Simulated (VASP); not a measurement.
Computed with vdW-DF-cx, VASP's PBE PAW potentials (set 64) (plane waves; VASP).

VASP input:

KPOINTS:
```
Automatic mesh
0
Gamma
10 10 6
0 0 0
```

File POSCAR:
```
TiS2
1
    1.6645201572    -2.8830338363     0.0000000000
    1.6645201572     2.8830338363     0.0000000000
    0.0000000000     0.0000000000     5.5280095375
Ti S
1 2
Direct
  0.0000000000   0.0000000000   0.0000000000
  0.3333330000   0.6666670000   0.2561188102
  0.6666670000   0.3333330000   0.7438811898
```

INCAR:
```
AGGAC  =  0.0
ALGO  =  Normal
EDIFF  =  1E-7
EDIFFG  =  -0.01
ENCUT  =  520
GGA  =  CX
IBRION  =  2
ISIF  =  4
ISMEAR  =  1
LASPH  =  .TRUE.
LCHARG  =  .FALSE.
LMAXMIX  =  4
LREAL  =  .FALSE.
LUSE_VDW  =  .TRUE.
LWAVE  =  .FALSE.
NELM  =  100
NSW  =  30
PREC  =  Accurate
SIGMA  =  0.1
SYSTEM  =  TiS2
```

POTCAR, in this order: Ti_sv S (PBE.64 set). Program: vasp_std.

### Question
Estimate the energy per atom (σ→0), band gap (on the k-mesh).

### Answer

The energy per atom (σ→0) is -4.874 eV/atom and the band gap (on the k-mesh) is none (metal, semimetal or under 0.01 eV).

OSZICAR:
```
...
DAV:   2    -0.146259498957E+02    0.14292E-02   -0.56564E-02  2584   0.183E+00    0.444E-01
DAV:   3    -0.146236640677E+02    0.22858E-02   -0.20846E-02  3008   0.114E+00    0.167E-01
DAV:   4    -0.146230874511E+02    0.57662E-03   -0.25320E-03  2864   0.367E-01    0.647E-02
DAV:   5    -0.146230728840E+02    0.14567E-04   -0.17888E-04  2616   0.112E-01    0.251E-02
DAV:   6    -0.146230717481E+02    0.11359E-05   -0.21412E-05  3024   0.403E-02    0.918E-03
DAV:   7    -0.146230715076E+02    0.24050E-06   -0.43574E-06  2712   0.178E-02    0.344E-03
DAV:   8    -0.146230715124E+02   -0.47685E-08   -0.64007E-07  2688   0.647E-03
   5 F= -.14623072E+02 E0= -.14623121E+02  d E =-.159148E-02
```

The compound is TiS2 in the 1T layered structure. This cell is one point of a volume scan, at 0.97 of the reference volume. Symmetry was kept, so distortions that lower it aren't found.
